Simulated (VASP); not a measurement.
Method: optB88-vdW, VASP's PBE PAW potentials (set 64) (plane waves; VASP).

VASP ran on this input.

File POSCAR:
```
AlSb
1
    0.0000000000     3.0472935396     3.0472935396
    3.0472935396     0.0000000000     3.0472935396
    3.0472935396     3.0472935396     0.0000000000
Al Sb
1 1
Direct
  0.0000000000   0.0000000000   0.0000000000
  0.2500000000   0.2500000000   0.2500000000
```

File KPOINTS:
```
Automatic mesh
0
Gamma
7 7 7
0 0 0
```

INCAR:
```
# general
SYSTEM   = AlSb
PREC     = Accurate
ENCUT    = 520
LREAL    = F
LASPH    = T

# electronic loop
EDIFF    = 1E-7
NELM     = 100
ALGO     = Normal
LMAXMIX  = 4

# smearing
ISMEAR   = 0
SIGMA    = 0.05

# functional
GGA      = BO
LUSE_VDW = T
AGGAC    = 0.0
PARAM1   = 0.1833333333
PARAM2   = 0.22

# ions
ISIF     = 2

# output
LWAVE    = F
LCHARG   = F
```

POTCAR, in this order: Al Sb (PBE.64 set). Program: vasp_std.

Problem. What does the run give for the energy per atom (σ→0), pressure?

Solution. 
The energy per atom (σ→0) is -2.422 eV/atom and the pressure comes out as 35.8 kbar.

### OSZICAR
```
...
DAV:   8    -0.484455067193E+01   -0.70013E-03   -0.79986E-03   368   0.570E-01    0.121E-01
DAV:   9    -0.484472023165E+01   -0.16956E-03   -0.51095E-04   360   0.177E-01    0.330E-02
DAV:  10    -0.484472230990E+01   -0.20783E-05   -0.30340E-05   432   0.311E-02    0.135E-02
DAV:  11    -0.484473243532E+01   -0.10125E-04   -0.12725E-05   320   0.318E-02    0.422E-03
DAV:  12    -0.484473256601E+01   -0.13069E-06   -0.19696E-07   480   0.354E-03    0.586E-04
DAV:  13    -0.484473267886E+01   -0.11284E-06   -0.34015E-08   216   0.149E-03    0.851E-04
DAV:  14    -0.484473268385E+01   -0.49963E-08   -0.50078E-09   160   0.539E-04
   1 F= -.48447327E+01 E0= -.48447327E+01  d E =-.195587E-15
```

The compound is AlSb in the zinc blende structure. This cell is one point of a volume scan, at 0.94 of the reference volume.
